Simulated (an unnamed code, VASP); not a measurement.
**InSb in two plane-wave programs**

Aim: how closely do two programs agree when they are given the same cell, functional and k mesh? The cell is taken from a series of runs on this material, whose earlier steps may have relaxed, scaled, displaced or heated it; both programs get it as it stands.

Program: the unnamed code. Level of theory: plane waves, with VASP 6.6.1 beside it; HSE06. Results are calculated unless marked as measured.

## 1. The starting structure

The structure is cubic, space group F-43m (No. 216). Conventional cell: a = 6.519 Å, b = 6.519 Å, c = 6.519 Å, α = 90.00°, β = 90.00°, γ = 90.00°. Nearest to In lie 4 Sb at 2.82 Å. Nearest to Sb lie 4 In at 2.82 Å. It derives from InAs. Farther neighbours are not listed.

Structure file:

```
In Sb
1.0
     0.00000    6.51946   -6.51946
     6.51946    6.51946    0.00000
     6.51946    0.00000   -6.51946
In Sb
8 8
Cartesian
  0.0000 0.0000 0.0000
  3.2597 3.2597 0.0000
  3.2597 6.5195 -3.2597
  0.0000 3.2597 -3.2597
  6.5195 3.2597 -3.2597
  3.2597 0.0000 -3.2597
  3.2597 3.2597 -6.5195
  6.5195 6.5195 -6.5195
  8.1493 8.1493 -11.4091
  11.4091 11.4091 -11.4091
  11.4091 8.1493 -8.1493
  8.1493 4.8896 -8.1493
  8.1493 11.4091 -8.1493
  4.8896 8.1493 -8.1493
  4.8896 4.8896 -4.8896
  8.1493 8.1493 -4.8896
```

## 2. VASP: single point, HSE06

A single point takes one fixed geometry, so differences don't come from the geometry; what else differs is listed under the comparison.

Lines of VASP's logs that name or quote its potential files are left out.

The run reads the wave functions of an earlier VASP run, which isn't shown here.

File INCAR:

```
SYSTEM = InSb
PREC = Accurate
ENCUT = 400
EDIFF = 1E-06
NELM = 100
ISMEAR = -1
SIGMA = 0.03
LREAL = .FALSE.
ALGO = Normal
LHFCALC = .TRUE.
AEXX = 0.25
GGA = PE
HFSCREEN = 0.208
LASPH = .TRUE.
NBANDS = 89
PRECFOCK = Fast
LORBIT = 11
LWAVE = .FALSE.
LCHARG = .FALSE.
ISIF = 2
```

File POSCAR:

```
InSb
1.0
    0.0000000000      6.5194634096     -6.5194634096
    6.5194634096      6.5194634096      0.0000000000
    6.5194634096      0.0000000000     -6.5194634096
In Sb
8 8
Direct
    0.0000000000      0.0000000000      0.0000000000
    0.0000000000      0.5000000000      0.0000000000
    0.5000000000      0.5000000000      0.0000000000
    0.5000000000      0.0000000000      0.0000000000
    0.0000000000      0.5000000000      0.5000000000
    0.0000000000      0.0000000000      0.5000000000
    0.5000000000      0.0000000000      0.5000000000
    0.5000000000      0.5000000000      0.5000000000
    0.8750000000      0.3750000000      0.8750000000
    0.8750000000      0.8750000000      0.8750000000
    0.3750000000      0.8750000000      0.8750000000
    0.3750000000      0.3750000000      0.8750000000
    0.8750000000      0.8750000000      0.3750000000
    0.8750000000      0.3750000000      0.3750000000
    0.3750000000      0.3750000000      0.3750000000
    0.3750000000      0.8750000000      0.3750000000
```

File KPOINTS:

```
Automatic mesh
0
Gamma
2 2 2
0 0 0
```

Potentials, in the order of the species: In_d and Sb (PBE family, release 64).

Started as:

```console
> export OMP_NUM_THREADS=3
> mpirun -np 1 vasp_std
```

Numbers of over 12 decimals in the logs are rounded to 6 here.

The log of the run:

```text
[banner, memory and clock lines left out]
running    1 mpi-ranks, on    1 nodes
 distrk:  each k-point on    1 cores,    1 groups
 distr:  one band on    1 cores,    1 groups
 Offloading initialized ...    1 GPUs detected
 POSCAR found type information on POSCAR InSb
 POSCAR found :  2 types and      16 ions
 LDA part: xc-table for (Slater+PW92), standard interpolation
 found WAVECAR, reading the header
 POSCAR, INCAR and KPOINTS ok, starting setup
 FFT: planning ... GRIDC
 FFT: planning ... GRID_SOFT
 FFT: planning ... GRID
 reading WAVECAR
 the WAVECAR file was read successfully
 initial charge from wavefunction
 entering main loop
       N       E                     dE             d eps       ncg     rms          rms(c)
DAV:   1    -0.665928248385E+02   -0.66593E+02   -0.17093E+01   657   0.142E+01    0.518E+01
DAV:   2    -0.667371363386E+02   -0.14431E+00   -0.42068E-01   642   0.227E+00    0.332E+01
DAV:   3    -0.667298762286E+02    0.72601E-02   -0.41851E-02   739   0.910E-01    0.214E+01
DAV:   4    -0.667248176263E+02    0.50586E-02   -0.25367E-03   594   0.258E-01    0.128E+01
DAV:   5    -0.667231957430E+02    0.16219E-02   -0.11123E-03   592   0.144E-01    0.767E+00
DAV:   6    -0.667227169541E+02    0.47879E-03   -0.30632E-04   601   0.807E-02    0.458E+00
DAV:   7    -0.667225777101E+02    0.13924E-03   -0.80058E-05   584   0.417E-02    0.272E+00
DAV:   8    -0.667225506307E+02    0.27079E-04   -0.25128E-05   561   0.224E-02    0.161E+00
DAV:   9    -0.667225559483E+02   -0.53177E-05   -0.92054E-06   456   0.125E-02    0.954E-01
DAV:  10    -0.667225664180E+02   -0.10470E-04   -0.38652E-06   433   0.760E-03    0.563E-01
DAV:  11    -0.667225773284E+02   -0.10910E-04   -0.12880E-06   351   0.454E-03    0.333E-01
DAV:  12    -0.667225845062E+02   -0.71777E-05   -0.68053E-07   327   0.391E-03    0.196E-01
DAV:  13    -0.667225887990E+02   -0.42929E-05   -0.40071E-07   302   0.317E-03    0.114E-01
DAV:  14    -0.667225917021E+02   -0.29031E-05   -0.22869E-07   309   0.247E-03    0.666E-02
DAV:  15    -0.667225937485E+02   -0.20465E-05   -0.12484E-07   309   0.221E-03    0.386E-02
DAV:  16    -0.667225945376E+02   -0.78908E-06   -0.66128E-08   309   0.157E-03
   1 F= -.66722595E+02 E0= -.66722523E+02  d E =-.143556E-03
```

Parts of OUTCAR (step 2):

```text
ion  position               nearest neighbor table
   1  0.000  0.000  0.000-   9 2.82  10 2.82  11 2.82  13 2.82
   2  0.000  0.500  0.000-   9 2.82  10 2.82  12 2.82  14 2.82
   3  0.500  0.500  0.000-   9 2.82  11 2.82  12 2.82  15 2.82
   4  0.500  0.000  0.000-  10 2.82  11 2.82  12 2.82  16 2.82
   5  0.000  0.500  0.500-   9 2.82  13 2.82  14 2.82  15 2.82
   6  0.000  0.000  0.500-  10 2.82  13 2.82  14 2.82  16 2.82
   7  0.500  0.000  0.500-  11 2.82  13 2.82  15 2.82  16 2.82
   8  0.500  0.500  0.500-  12 2.82  14 2.82  15 2.82  16 2.82
   9  0.875  0.375  0.875-   1 2.82   2 2.82   3 2.82   5 2.82
  10  0.875  0.875  0.875-   1 2.82   2 2.82   4 2.82   6 2.82
  11  0.375  0.875  0.875-   1 2.82   3 2.82   4 2.82   7 2.82
  12  0.375  0.375  0.875-   2 2.82   3 2.82   4 2.82   8 2.82
  13  0.875  0.875  0.375-   1 2.82   5 2.82   6 2.82   7 2.82
  14  0.875  0.375  0.375-   2 2.82   5 2.82   6 2.82   8 2.82
  15  0.375  0.375  0.375-   3 2.82   5 2.82   7 2.82   8 2.82
  16  0.375  0.875  0.375-   4 2.82   6 2.82   7 2.82   8 2.82

  LATTYP: Found a face centered cubic cell.
 ALAT       =    13.0389268192

 Subroutine GETGRP returns: Found 24 space group operations
 (whereof 24 operations were pure point group operations)

The static configuration has the point symmetry T_d .

 Found      3 irreducible k-points:

   k-points           NKPTS =      3   k-points in BZ     NKDIM =      8   number of bands    NBANDS=     89

   dimension x,y,z NGX =    60 NGY =   60 NGZ =   60
   dimension x,y,z NGXF=   120 NGYF=  120 NGZF=  120

   ENCUT  =  400.0 eV  29.40 Ry    5.42 a.u.  15.04 15.04 15.04*2*pi/ulx,y,z

   NELECT =     144.0000    total number of electrons

 k-points in reciprocal lattice and weights: Automatic mesh
   0.00000000  0.00000000  0.00000000       0.125
   0.50000000  0.00000000  0.00000000       0.500
   0.50000000  0.50000000  0.00000000       0.375

  exchange ACFDT corr.  =         0.00000000  see jH, gK, PRB 81, 115126

 average (electrostatic) potential at core
       1 -90.2827       2 -90.2827       3 -90.2827       4 -90.2827       5 -90.2827
       6 -90.2827       7 -90.2827       8 -90.2826       9 -83.4643      10 -83.4643
      11 -83.4643      12 -83.4643      13 -83.4643      14 -83.4643      15 -83.4643
      16 -83.4643

 E-fermi :   4.7610

 k-point     1 :       0.0000    0.0000    0.0000
  band No.  band energies     occupation
    ...
     68       3.4725      2.00000
     69       3.4725      2.00000
     70       4.5251      1.99923
     71       4.5251      1.99923
     72       4.5251      1.99923
     73       4.9640      0.00230
     74       5.6732      0.00000
     75       5.6732      0.00000
     76       5.6732      0.00000
     77       5.6732      0.00000
    ...

 k-point     2 :       0.5000    0.0000    0.0000
  band No.  band energies     occupation
    ...
     68       2.7097      2.00000
     69       3.9110      2.00000
     70       3.9110      2.00000
     71       3.9110      2.00000
     72       3.9110      2.00000
     73       6.0140      0.00000
     74       6.0140      0.00000
     75       6.9137      0.00000
     76       6.9137      0.00000
     77       6.9137      0.00000
    ...

 k-point     3 :       0.5000    0.5000    0.0000
  band No.  band energies     occupation
    ...
     68       3.0418      2.00000
     69       3.4221      2.00000
     70       3.4221      2.00000
     71       3.4221      2.00000
     72       3.4221      2.00000
     73       6.7142      0.00000
     74       6.7142      0.00000
     75       7.2218      0.00000
     76       7.2218      0.00000
     77       7.2218      0.00000
    ...

  Total        0.8782462      0.8782462      0.8782462      0.0000000     -0.0000000     -0.0000000
  in kB        2.5389919      2.5389919      2.5389919      0.0000000     -0.0000000     -0.0000000
  external PRESSURE =       2.5389919 kB  Pullay stress =       0.0000000 kB

  energy-cutoff  :      400.00
  volume of cell :      554.20
      direct lattice vectors                 reciprocal lattice vectors
     0.000000000  6.519463410 -6.519463410    -0.076693428  0.076693428 -0.076693428
     6.519463410  6.519463410  0.000000000     0.076693428  0.076693428  0.076693428
     6.519463410  0.000000000 -6.519463410     0.076693428 -0.076693428 -0.076693428

 POSITION                                       TOTAL-FORCE (eV/Angst)
 -----------------------------------------------------------------------------------
      0.00000      0.00000      0.00000        -0.000000     -0.000000      0.000000
      3.25973      3.25973      0.00000        -0.000000     -0.000000      0.000000
      3.25973      6.51946     -3.25973        -0.000000     -0.000000      0.000000
      0.00000      3.25973     -3.25973        -0.000000     -0.000000      0.000000
      6.51946      3.25973     -3.25973        -0.000000     -0.000000      0.000000
      3.25973      0.00000     -3.25973        -0.000000     -0.000000      0.000000
      3.25973      3.25973     -6.51946        -0.000000     -0.000000      0.000000
      6.51946      6.51946     -6.51946        -0.000000     -0.000000      0.000000
      8.14933      8.14933    -11.40906         0.000000      0.000000     -0.000000
     11.40906     11.40906    -11.40906        -0.000000      0.000000     -0.000000
     11.40906      8.14933     -8.14933         0.000000     -0.000000     -0.000000
      8.14933      4.88960     -8.14933         0.000000     -0.000000     -0.000000
      8.14933     11.40906     -8.14933         0.000000      0.000000     -0.000000
      4.88960      8.14933     -8.14933        -0.000000     -0.000000     -0.000000
      4.88960      4.88960     -4.88960        -0.000000      0.000000     -0.000000
      8.14933      8.14933     -4.88960         0.000000      0.000000     -0.000000
 -----------------------------------------------------------------------------------
    total drift:                                0.000081      0.000052     -0.000054

  FREE ENERGIE OF THE ION-ELECTRON SYSTEM (eV)
  ---------------------------------------------------
  free  energy   TOTEN  =       -66.7225945376 eV

  energy  without entropy=      -66.7224509819  energy(sigma->0) =      -66.72252276

 total charge
# of ion       s       p       d       tot
------------------------------------------
    1        0.863   0.720   9.880  11.463
    2        0.863   0.720   9.880  11.463
    3        0.863   0.720   9.880  11.463
    4        0.863   0.720   9.880  11.463
    5        0.863   0.720   9.880  11.463
    6        0.863   0.720   9.880  11.463
    7        0.863   0.720   9.880  11.463
    8        0.863   0.720   9.880  11.463
    9        1.133   1.558   0.020   2.711
   10        1.133   1.558   0.020   2.711
   11        1.133   1.558   0.020   2.711
   12        1.133   1.558   0.020   2.711
   13        1.133   1.558   0.020   2.711
   14        1.133   1.558   0.020   2.711
   15        1.133   1.558   0.020   2.711
   16        1.133   1.558   0.020   2.711
--------------------------------------------------
tot         15.972  18.220  79.202 113.393
```

The run ends at a pressure of 0.25 GPa.

(Part 1 of 2 ends here.)

[Lines on the potential files, build, host, timing and source positions are cut from VASP's logs without a mark.]

[Logs are printed without paths, hosts, clocks, repeated set-up lines and the standing remarks that a program may print on its own settings, such as how far it seeks lower states.]

[Hosts, paths, dates, database ids (printed as entryN), source tags and the programs' standing remarks are cut or masked in the printed files.]

[VASP runs that did not converge can be left out without a line of their own.]
